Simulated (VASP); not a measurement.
Computed with PBE GGA, VASP's PBE PAW potentials (set 64) (plane waves; VASP).

VASP ran on this input.

**POSCAR**
```
C
1.0
  0.0000000000   1.8217642933   1.8217642933
  1.8217642933   0.0000000000   1.8217642933
  1.8217642933   1.8217642933   0.0000000000
C
2
Direct
  0.0000000000   0.0000000000   0.0000000000
  0.2500000000   0.2500000000   0.2500000000
```

**INCAR**
```
SYSTEM = C
PREC = Accurate
ENCUT = 520
EDIFF = 1E-8
NELM = 100
ALGO = Normal
LREAL = .FALSE.
LASPH = .TRUE.
ISMEAR = 0
SIGMA = 0.05
GGA = PE
LWAVE = .FALSE.
LCHARG = .FALSE.
IBRION = 1
ISIF = 2
NSW = 30
EDIFFG = -0.001
```

KPOINTS:
```
Automatic mesh
0
Gamma
 11 11 11
0 0 0
```

POTCAR, in this order: C (PBE.64 set). Program: vasp_std.

The run wrote:

**OUTCAR**
```
 ion  position               nearest neighbor table
   1  0.000  0.000  0.000-   2 1.58   2 1.58   2 1.58   2 1.58
   2  0.250  0.250  0.250-   1 1.58   1 1.58   1 1.58   1 1.58
  LATTYP: Found a face centered cubic cell.
 ALAT       =     3.6435285866
 Subroutine PRICEL returns:
 Original cell was already a primitive cell.
 Subroutine GETGRP returns: Found 48 space group operations
The static configuration has the point symmetry T_d .
 The point group associated with its full space group is O_h .
The dynamic configuration has the point symmetry T_d .
 Subroutine INISYM returns: Found 48 space group operations
 Subroutine IBZKPT returns following result:
 Found     56 irreducible k-points:

 Following reciprocal coordinates:
            Coordinates               Weight
  0.000000  0.000000  0.000000      1.000000
  0.090909  0.000000  0.000000      8.000000
  0.181818  0.000000  0.000000      8.000000
  0.272727  0.000000  0.000000      8.000000
  0.363636  0.000000  0.000000      8.000000
  0.454545  0.000000  0.000000      8.000000
  0.090909  0.090909  0.000000      6.000000
  0.181818  0.090909  0.000000     24.000000
...
```

OSZICAR:
```
       N       E                     dE             d eps       ncg     rms          rms(c)
DAV:   1     0.885643944571E+00    0.88564E+00   -0.50675E+03   920   0.988E+02
DAV:   2    -0.185186505917E+02   -0.19404E+02   -0.18510E+02  1448   0.112E+02
DAV:   3    -0.186572632381E+02   -0.13861E+00   -0.13861E+00   952   0.124E+01
DAV:   4    -0.186575219709E+02   -0.25873E-03   -0.25873E-03  1264   0.533E-01
DAV:   5    -0.186575220861E+02   -0.11524E-06   -0.11524E-06   952   0.881E-03    0.511E+00
DAV:   6    -0.182664057302E+02    0.39112E+00   -0.30183E-01   936   0.432E+00    0.307E+00
DAV:   7    -0.181346653559E+02    0.13174E+00   -0.33877E-01  1088   0.468E+00    0.667E-01
DAV:   8    -0.181358630760E+02   -0.11977E-02   -0.18186E-03   968   0.481E-01    0.442E-02
DAV:   9    -0.181358882728E+02   -0.25197E-04   -0.12773E-04  1296   0.996E-02    0.269E-02
DAV:  10    -0.181359017307E+02   -0.13458E-04   -0.15413E-05   912   0.448E-02    0.546E-03
DAV:  11    -0.181359015985E+02    0.13226E-06   -0.43336E-08  1320   0.218E-03    0.147E-03
DAV:  12    -0.181359015995E+02   -0.10573E-08   -0.13771E-08  1040   0.141E-03
   1 F= -.18135902E+02 E0= -.18135902E+02  d E =-.181359E+02
```

### OUTCAR
```
------------------------ aborting loop because EDIFF is reached ----------------------------------------
  FORCE on cell =-STRESS in cart. coord.  units (eV):
  Direction    XX          YY          ZZ          XY          YZ          ZX
  --------------------------------------------------------------------------------------
  Total       -1.7149147     -1.7149147     -1.7149147      0.0000000      0.0000000      0.0000000
  in kB     -227.2199994   -227.2199994   -227.2199994      0.0000000      0.0000000      0.0000000
  external PRESSURE =    -227.2199994 kB  Pullay stress =       0.0000000 kB
  volume of cell :       12.09
      direct lattice vectors                 reciprocal lattice vectors
     0.000000000  1.821764293  1.821764293    -0.274459216  0.274459216  0.274459216
     1.821764293  0.000000000  1.821764293     0.274459216 -0.274459216  0.274459216
     1.821764293  1.821764293  0.000000000     0.274459216  0.274459216 -0.274459216
 POSITION                                       TOTAL-FORCE (eV/Angst)
 -----------------------------------------------------------------------------------
      0.00000      0.00000      0.00000         0.000000      0.000000     -0.000000
      0.91088      0.91088      0.91088        -0.000000     -0.000000      0.000000
 -----------------------------------------------------------------------------------
    total drift:                                0.000000      0.000000      0.000000
  FREE ENERGIE OF THE ION-ELECTRON SYSTEM (eV)
  ---------------------------------------------------
  free  energy   TOTEN  =       -18.1359015995 eV

  energy  without entropy=      -18.1359015995  energy(sigma->0) =      -18.13590160

 reached required accuracy - stopping structural energy minimisation
```
(Selected blocks of OUTCAR.)

The compound is C in the diamond structure. This cell is one point of a volume scan, at 1.06 of the reference volume. The start is the result of an earlier pass.
